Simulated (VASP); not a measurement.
# WSeS in VASP: further runs

One slab, WSeS, is run at these levels: PBE+D3(BJ), LDA; tasks: relaxation of cell and atoms.

Everything below comes from runs of VASP 6.6.1. Logs are shortened: lines on timing, memory, paths and dates and some standing lists are left out, and cuts for length are marked.

## Step 1: The slab as given

The cell holds a slab with vacuum, 3 atoms: a = 3.538 Å, b = 3.538 Å, c = 21.321 Å, α = 90.00°, β = 90.00°, γ = 120.00°.

The cell was built by a generator and needn't be a form met in nature.

## Step 2: Relaxation of cell and atoms, PBE+D3(BJ)

INCAR

```
SYSTEM = WSeS
PREC = Accurate
ENCUT = 600
EDIFF = 1E-6
ISMEAR = 0
SIGMA = 0.03
LREAL = .False.
LASPH = .True.
NELM = 80
ALGO = Normal
ISIF = 3
LWAVE = .False.
LCHARG = .False.
GGA = PE
IVDW = 12
IBRION = 2
NSW = 90
EDIFFG = -0.01
LATTICE_CONSTRAINTS = .TRUE. .TRUE. .FALSE.
```

KPOINTS

```
Automatic mesh
0
Gamma
  12 12 1
  0 0 0
```

POSCAR

```
WSeS
1.0
    3.5375667200      0.0000000000      0.0000000000
   -1.7687833600      3.0636226500      0.0000000000
    0.0000000000      0.0000000000     21.3211447300
W S Se
1 1 1
Direct
    0.0000000000      0.0000000000      0.5000000000
    0.3333333300      0.6666666700      0.5778838300
    0.3333333300      0.6666666700      0.4221161700
```

Potentials or basis: VASP PAW PBE potentials, release 64 (W_sv, S, Se).

Command:

```bash
$ cat potpaw_PBE.64/W_sv/POTCAR potpaw_PBE.64/S/POTCAR potpaw_PBE.64/Se/POTCAR > POTCAR
$ mpirun -np 1 vasp_std > vasp.out
```

OUTCAR:

```text
SYSTEM = WSeS
   PREC = Accurate
   ENCUT = 600
   EDIFF = 1E-6
   ISMEAR = 0
   LREAL = .False.
   LASPH = .True.
   NELM = 80
   ISIF = 3
   GGA = PE
   IVDW = 12
   IBRION = 2
   NSW = 90
   EDIFFG = -0.01
 IVDW          = 12

 ion  position               nearest neighbor table
   1  0.000  0.000  0.500-   2 2.63   3 2.63   2 2.63   3 2.63   2 2.63   3 2.63
   2  0.333  0.667  0.578-   1 2.63   1 2.63   1 2.63
   3  0.333  0.667  0.422-   1 2.63   1 2.63   1 2.63

  LATTYP: Found a hexagonal cell.
 ALAT       =     3.5375667200
 C/A-ratio  =     6.0270650471

  Lattice vectors:

 A1 = (   3.5375667200,   0.0000000000,   0.0000000000)
 A2 = (  -1.7687833600,   3.0636226500,   0.0000000000)
 A3 = (   0.0000000000,   0.0000000000,  21.3211447300)

Analysis of symmetry for initial positions (statically):
=====================================================================
 Subroutine PRICEL returns:
 Original cell was already a primitive cell.

 Routine SETGRP: Setting up the symmetry group for a
 hexagonal supercell.

 Subroutine GETGRP returns: Found  6 space group operations
 (whereof  6 operations were pure point group operations)
 out of a pool of 24 trial point group operations.

The static configuration has the point symmetry C_3v.

Analysis of symmetry for dynamics (positions and initial velocities):
=====================================================================
 Subroutine PRICEL returns:
 Original cell was already a primitive cell.

 Routine SETGRP: Setting up the symmetry group for a
 hexagonal supercell.

 Subroutine GETGRP returns: Found  6 space group operations
 (whereof  6 operations were pure point group operations)
 out of a pool of 24 trial point group operations.

The dynamic configuration has the point symmetry C_3v.

 Subroutine INISYM returns: Found  6 space group operations
 (whereof  6 operations are pure point group operations),
 and found     1 'primitive' translations

----------------------------------------------------------------------------------------

                                     Primitive cell

  volume of cell :     231.0737

  direct lattice vectors                    reciprocal lattice vectors
     3.537566720  0.000000000  0.000000000     0.282680181  0.163205478  0.000000000
    -1.768783360  3.063622650  0.000000000     0.000000000  0.326410957  0.000000000
     0.000000000  0.000000000 21.321144730     0.000000000  0.000000000  0.046901797

  length of vectors
     3.537566720  3.537566723 21.321144730     0.326410957  0.326410957  0.046901797

  position of ions in fractional coordinates (direct lattice)
     0.000000000  0.000000000  0.500000000
     0.333333330  0.666666670  0.577883830
     0.333333330  0.666666670  0.422116170

  ion indices of the primitive-cell ions
   primitive index   ion index
                 1           1
                 2           2
                 3           3

----------------------------------------------------------------------------------------

 KPOINTS: Automatic mesh

Automatic generation of k-mesh.
 Grid dimensions read from file:
 generate k-points for:   12   12    1

 Generating k-lattice:

  Cartesian coordinates                     Fractional coordinates (reciprocal lattice)
     0.023556682  0.013600457  0.000000000     0.083333333  0.000000000  0.000000000
     0.000000000  0.027200913  0.000000000     0.000000000  0.083333333  0.000000000
     0.000000000  0.000000000  0.046901797     0.000000000  0.000000000  1.000000000

  Length of vectors
     0.027200913  0.027200913  0.046901797

  Shift w.r.t. Gamma in fractional coordinates (k-lattice)
     0.000000000  0.000000000  0.000000000

 Subroutine IBZKPT returns following result:
 ===========================================

 Found     19 irreducible k-points:

 Following reciprocal coordinates:
            Coordinates               Weight
  0.000000  0.000000  0.000000      1.000000
  0.083333  0.000000  0.000000      6.000000
  0.166667 -0.000000  0.000000      6.000000
  0.250000 -0.000000  0.000000      6.000000
  0.333333 -0.000000  0.000000      6.000000
  0.416667 -0.000000  0.000000      6.000000
[... 11 lines left out ...]
  0.333333  0.250000  0.000000     12.000000
  0.333333  0.333333  0.000000      2.000000
   k-points           NKPTS =     19   k-points in BZ     NKDIM =     19   number of bands    NBANDS=     17
   number of dos      NEDOS =    301   number of ions     NIONS =      3
   total plane-waves  NPLWV = 141120
   dimension x,y,z NGX =    28 NGY =   28 NGZ =  180
   dimension x,y,z NGXF=    56 NGYF=   56 NGZF=  360
   ions per type =               1   1   1
   NGX,Y,Z   is equivalent  to a cutoff of  13.16, 13.16, 14.04 a.u.
   NGXF,Y,Z  is equivalent  to a cutoff of  26.32, 26.32, 28.07 a.u.
 SYSTEM =  WSeS
   PREC   = accura    normal or accurate (medium, high low for compatibility)
   ISTART =      0    job   : 0-new  1-cont  2-samecut
   ICHARG =      2    charge: 1-file 2-atom 10-const
   ISPIN  =      1    spin polarized calculation?
   LNONCOLLINEAR =      F non collinear calculations
   LSORBIT =      F    spin-orbit coupling
   LASPH  =      T    aspherical Exc in radial PAW
   ENCUT  =  600.0 eV  44.10 Ry    6.64 a.u.   7.07  7.07 42.58*2*pi/ulx,y,z
   NELM   =     80;   NELMIN=  2; NELMDL= -5     # of ELM steps
   EDIFF  = 0.1E-05   stopping-criterion for ELM
   LREAL  =      F    real-space projection
   EDIFFG = -.1E-01   stopping-criterion for IOM
   NSW    =     90    number of steps for IOM
   IBRION =      2    ionic relax: 0-MD 1-quasi-New 2-CG
   NFREE  =      1    steps in history (QN), initial steepest desc. (CG)
   ISIF   =      3    stress and relaxation
   ISYM   =      2    0-nonsym 1-usesym 2-fastsym
   POTIM  = 0.5000    time-step for ionic-motion
   TEBEG  =    0.0;   TEEND  =   0.0 temperature during run
   PSTRESS=    0.0 pullay stress
   NELECT =      26.0000    total number of electrons
   NUPDOWN=      -1.0000    fix difference up-down
   EMIN   =  10.00;   EMAX   =-10.00  energy-range for DOS
   EFERMI =   0.00;   METHOD = LEGACY
   ISMEAR =     0;   SIGMA  =   0.03  broadening in eV -4-tet -1-fermi 0-gaus
   EFERMI_NEDOS =   21; number of points for ismear=-14 and -15
   IALGO  =     38    algorithm
   IMIX   =      4    mixing-type and parameters
     AMIX     =   0.40;   BMIX     =  1.00
     AMIX_MAG =   1.60;   BMIX_MAG =  1.00
  volume/ion in A,a.u.               =      77.02       519.79
  Fermi-wavevector in a.u.,A,eV,Ry     =   0.790343  1.493532  8.498779  0.624643
  Thomas-Fermi vector in A             =   1.895666
   LORBIT       =      0    0 simple, 1 ext, 2 COOP (PROOUT), +10 PAW based schemes
   GGA     = PE    functional components
   LHFCALC =     F    Hartree Fock is set to
   AEXX    =    0.0000 exact exchange contribution
   IVDW    =    12    specifies the selected vdW correction
   LEPSILON=     F    determine dielectric tensor
   LRPA    =     F    only Hartree local field effects (RPA)
 conjugate gradient relaxation of ions
 non-spin polarized calculation
 Gauss-broadening in eV      SIGMA  =   0.03
  energy-cutoff  :      600.00
  volume of cell :      231.07
 maximum number of plane-waves:      7755
   NGX = 15   NGY = 15   NGZ = 85

--------------------------------------- Ionic step        1  -------------------------------------------

 number of electron      25.9999997 magnetization

 Free energy of the ion-electron system (eV)
  ---------------------------------------------------
  ext. energy  EPLUGINS =         0.00000000
  ---------------------------------------------------
  free energy    TOTEN  =       -21.72581612 eV

  energy without entropy =      -21.72581612  energy(sigma->0) =      -21.72581612

------------------------ aborting loop because EDIFF is reached ----------------------------------------

 Edisp (eV)   -0.79289

 E8    (eV) :    -0.3668

  FORCE on cell =-STRESS in cart. coord.  units (eV):
  Direction    XX          YY          ZZ          XY          YZ          ZX
  --------------------------------------------------------------------------------------
  -------------------------------------------------------------------------------------
  Total      -8.94538    -8.94538    -6.05673     0.00000     0.00000    -0.00000
  in kB     -62.02385   -62.02385   -41.99510     0.00000     0.00000    -0.00000
  external pressure =      -55.35 kB  Pullay stress =        0.00 kB
[... 100 lines left out ...]
  FREE ENERGIE OF THE ION-ELECTRON SYSTEM (eV)
  ---------------------------------------------------
  free  energy   TOTEN  =       -23.5689912089 eV

  energy  without entropy=      -23.5689912089  energy(sigma->0) =      -23.56899121

[... ionic steps 4 to 13 ...]

--------------------------------------- Ionic step       14  -------------------------------------------

 number of electron      25.9999998 magnetization

------------------------ aborting loop because EDIFF is reached ----------------------------------------

 Edisp (eV)   -0.97142

 E8    (eV) :    -0.4494
[... 71 lines left out ...]
  energy  without entropy=      -23.5829328973  energy(sigma->0) =      -23.58293290

--------------------------------------- Ionic step       16  -------------------------------------------

 number of electron      25.9999998 magnetization

 Free energy of the ion-electron system (eV)
  ---------------------------------------------------
  ext. energy  EPLUGINS =         0.00000000
  ---------------------------------------------------
  free energy    TOTEN  =       -22.61161926 eV

  energy without entropy =      -22.61161926  energy(sigma->0) =      -22.61161926

 E-fermi :  -1.7584     XC(G=0):  -3.7176

 val. band max:       -1.8909033997   @ k =   0.3333   0.3333   0.0000
 cond. band min:      -0.0996212068   @ k =   0.1667   0.1667   0.0000
 fundamental gap:      1.7912821929
 Fermi energy:        -1.7583996815

 k-point     1 :       0.0000    0.0000    0.0000
  band No.  band energies     occupation
      1     -75.8874      2.00000
      2     -40.1365      2.00000
      3     -39.9814      2.00000
      4     -39.9814      2.00000
      5     -16.7193      2.00000
      6     -15.2270      2.00000
[... 9 lines left out ...]
     16       1.3245      0.00000
     17       1.3245      0.00000
[... 392 lines left out ...]
  FREE ENERGIE OF THE ION-ELECTRON SYSTEM (eV)
  ---------------------------------------------------
  free  energy   TOTEN  =       -23.5829361236 eV

  energy  without entropy=      -23.5829361236  energy(sigma->0) =      -23.58293612

 reached required accuracy - stopping structural energy minimisation
```

Run time: 7.8 min. Hardware: 1 thread of Intel Xeon 6975P-C (Granite Rapids), shared host; peak memory 0.49 GiB.

What came out:

```
Free energy                            : -23.5829 eV
Relaxed volume                         : 63.93 Å³/atom
Relaxed cell                           : a = 3.223 Å, b = 3.223 Å, c = 21.321 Å, α = 90.00°, β = 90.00°, γ = 120.00°
Space group after relaxing (to 0.05 Å) : P3m1 (No. 156)
Energy gained by relaxing              : 354.7 meV/atom
Ionic steps                            : 16
Band gap on the k mesh                 : 1.79 eV, indirect (least direct gap 1.81 eV)
Dispersion energy per atom             : -0.324 eV
```

Forces in eV/Å, atoms in the order of the input:
```
W    0.000  0.000 -0.002
S    0.000  0.000  0.002
Se   0.000  0.000  0.000
```

Step by step:
| step | energy change (eV) | largest force (eV/Å) | pressure (GPa) | volume (Å³) |
| --- | --- | --- | --- | --- |
| 1 | 0.0000 | 2.6364 | -5.53 | 231.07 |
| 2 | -0.2627 | 3.8655 | 9.72 | 169.38 |
| 3 | -1.0503 | 0.6341 | 0.10 | 194.20 |
| 4 | -1.0510 | 0.6243 | 0.29 | 193.49 |
| 5 | -1.0507 | 0.6675 | 0.48 | 192.77 |
| 6 | -1.0549 | 0.7017 | 0.15 | 192.31 |
| 7 | -1.0602 | 0.3337 | 0.28 | 192.51 |
| 8 | -1.0632 | 0.0084 | -0.18 | 193.03 |
| 9 | -1.0632 | 0.0345 | -0.12 | 192.96 |
| 10 | -1.0642 | 0.0598 | 0.01 | 191.78 |
| 11 | -1.0642 | 0.0574 | 0.02 | 191.81 |
| 12 | -1.0642 | 0.0536 | 0.01 | 191.87 |
| 13 | -1.0642 | 0.0336 | -0.01 | 191.74 |
| 14 | -1.0642 | 0.0121 | 0.00 | 191.78 |
| 15 | -1.0642 | 0.0107 | 0.01 | 191.78 |
| 16 | -1.0642 | 0.0024 | -0.01 | 191.79 |

Final structure:
```
CELL_PARAMETERS angstrom
3.22284 0.00000 0.00000
-1.61142 2.79106 0.00000
0.00000 0.00000 21.32114
ATOMIC_POSITIONS crystal
W 0.00000 0.00000 0.50280
S 0.33333 0.66667 0.57511
Se 0.33333 0.66667 0.42209
```

Caveat: the volume moved by over 15 % at a fixed basis, so the end points are rough; spin-orbit coupling is left out, which moves the levels of the heavy elements. As with any semilocal functional, this PBE gap is likely too small.

## Step 3: Relaxation of cell and atoms, PBE+D3(BJ)

This run uses another cell than the first one, of 63.93 Å³/atom, 0.830 times its volume.

Changes to INCAR since step 2:

```diff
@@ -3,3 +3,3 @@
 ENCUT = 600
-EDIFF = 1E-6
+EDIFF = 1E-7
 ISMEAR = 0
@@ -17,3 +17,3 @@
 NSW = 90
-EDIFFG = -0.01
+EDIFFG = -0.005
 LATTICE_CONSTRAINTS = .TRUE. .TRUE. .FALSE.
```

KPOINTS is that of step 2.

POSCAR

```
WSeS                                    
1.0
    3.2228392444      0.0000000000      0.0000000000
   -1.6114196222      2.7910606601      0.0000000000
    0.0000000000      0.0000000000     21.3211447300
  W               S               Se            
     1     1     1
Direct
     0.0000000000000000    1.0000000000000000    0.5027952916379210
     0.3333333300000021    0.6666666699999979    0.5751123372098234
     0.3333333300000021    0.6666666699999979    0.4220923711522556
```

Potentials or basis: VASP PAW PBE potentials, release 64 (W_sv, S, Se).

Command:

```bash
$ cat potpaw_PBE.64/W_sv/POTCAR potpaw_PBE.64/S/POTCAR potpaw_PBE.64/Se/POTCAR > POTCAR
$ mpirun -np 1 vasp_std > vasp.out
```

Wall time 92 s (1 thread of Intel Xeon 6975P-C (Granite Rapids), shared host); peak memory 0.42 GiB.

It converged, with:

```yaml
Free_energy: -23.5821 eV
Band_gap_on_the_k_mesh: 1.79 eV, indirect (least direct gap 1.81 eV)
Dispersion_energy_per_atom: -0.324 eV
```

Forces on the atoms (eV/Å):
```
W    0.000  0.000 -0.002
S    0.000  0.000  0.003
Se   0.000  0.000  0.000
```

Final structure:
```xyz
3
Lattice="3.2228 0.0000 0.0000 -1.6114 2.7911 0.0000 0.0000 0.0000 21.3211" Properties=species:S:1:pos:R:3 pbc="T T T"
W     0.0000    0.0000   10.7202
S     0.0000    1.8607   12.2621
Se    0.0000    1.8607    8.9995
```

Levels at points of the mesh, in eV from the valence-band top:
```csv
k point,band 9,band 10,band 11,band 12,band 13,band 14,band 15,band 16,band 17
"(0.00, 0.00, 0.00)",-2.65,-2.31,-1.21,-1.21,-0.16,2.97,2.97,3.22,3.22
"(0.50, 0.00, 0.00)",-4.28,-3.19,-2.19,-0.96,-0.94,2.73,3.02,3.87,4.60
```

Caveat: the relaxation stopped at its first step, so nothing moved; spin-orbit coupling is left out, which moves the levels of the heavy elements.

## Step 4: Relaxation of cell and atoms, LDA

INCAR

```
PREC     = Accurate       # precision mode
ENCUT    = 600            # plane-wave cutoff, eV
EDIFF    = 1E-6           # SCF threshold, eV
ISMEAR   = 0              # smearing method
SIGMA    = 0.03           # smearing width, eV
LREAL    = F              # projectors in reciprocal space
LASPH    = T              # aspherical terms in the spheres
NELM     = 80             # most SCF steps
ALGO     = Normal         # electronic algorithm
ISIF     = 3              # what is computed and relaxed
LWAVE    = F              # write WAVECAR
LCHARG   = F              # write CHGCAR
IBRION   = 2              # ionic algorithm
NSW      = 90             # ionic steps
EDIFFG   = -0.01          # ionic threshold
LATTICE_CONSTRAINTS= .TRUE. .TRUE. .FALSE.
```

KPOINTS

```
regular mesh
0
Gamma
  12 12 1
```

POSCAR

```
WSeS
1.0
    3.5375667200      0.0000000000      0.0000000000
   -1.7687833600      3.0636226500      0.0000000000
    0.0000000000      0.0000000000     21.3211447300
W S Se
1 1 1
Direct
    0.0000000000      0.0000000000      0.5000000000
    0.3333333300      0.6666666700      0.5778838300
    0.3333333300      0.6666666700      0.4221161700
```

Potentials or basis: VASP PAW LDA potentials, release 64 (W_sv, S, Se).

Command:

```bash
$ cat potpaw_LDA.64/W_sv/POTCAR potpaw_LDA.64/S/POTCAR potpaw_LDA.64/Se/POTCAR > POTCAR
$ mpirun -np 1 vasp_std > vasp.out
```

Wall time 6.1 min (1 thread of Intel Xeon 6975P-C (Granite Rapids), shared host); peak memory 0.37 GiB.

Results (log left out):

* Free energy: -25.1135 eV
* Relaxed volume: 62.59 Å³/atom
* Relaxed cell: a = 3.189 Å, b = 3.189 Å, c = 21.321 Å, α = 90.00°, β = 90.00°, γ = 120.00°
* Space group after relaxing (to 0.05 Å): P3m1 (No. 156)
* Energy gained by relaxing: 463.1 meV/atom
* Ionic steps: 14
* Largest force after relaxing: 0.005 eV/Å
* Band gap on the k mesh: 1.83 eV, indirect (least direct gap 1.88 eV)

Forces in eV/Å, atoms in the order of the input:
```
W    0.000  0.000  0.003
S    0.000  0.000  0.002
Se   0.000  0.000 -0.005
```

The path:
```
step  energy change (eV)  largest force (eV/Å)  pressure (GPa)  volume (Å³)
   1              0.0000                3.0385           -6.51       231.07
   2             -0.1145                4.8352           13.62       160.81
   3             -1.3737                0.8138           -0.08       190.31
   4             -1.3756                0.7723            0.21       189.30
   5             -1.3755                0.7382            0.44       188.51
   6             -1.3747                0.9364            0.16       188.16
   7             -1.3864                0.2704            0.28       188.33
   8             -1.3883                0.0121           -0.19       189.04
   9             -1.3884                0.0473           -0.09       188.89
  10             -1.3892                0.0386           -0.01       188.04
  11             -1.3892                0.0482            0.00       187.88
  12             -1.3892                0.0509            0.00       187.83
  13             -1.3892                0.0394            0.01       187.72
  14             -1.3893                0.0048            0.01       187.77
```

Final structure:
```cif
data_structure
_symmetry_space_group_name_H-M 'P 1'
_symmetry_Int_Tables_number 1
_cell_length_a 3.1889
_cell_length_b 3.1889
_cell_length_c 21.3211
_cell_angle_alpha 90.000
_cell_angle_beta 90.000
_cell_angle_gamma 120.000
_cell_volume 187.77
loop_
_atom_site_label
_atom_site_type_symbol
_atom_site_fract_x
_atom_site_fract_y
_atom_site_fract_z
_atom_site_occupancy
W1 W 0.00000 0.00000 0.50274 1
S1 S 0.33333 0.66667 0.57439 1
Se1 Se 0.33333 0.66667 0.42288 1
```

Levels at points of the mesh, in eV from the valence-band top:
```tsv
k point	band 11	band 12	band 13	band 14	band 15	band 16
(0.00, 0.00, 0.00)	-1.21	-1.21	-0.17	3.10	3.10	3.39
(0.50, 0.00, 0.00)	-2.15	-0.90	-0.87	2.85	3.12	3.96
```

Caveat: the volume moved by over 15 % at a fixed basis, so the end points are rough; spin-orbit coupling is left out, which moves the levels of the heavy elements.

[end of part 1 of 2]
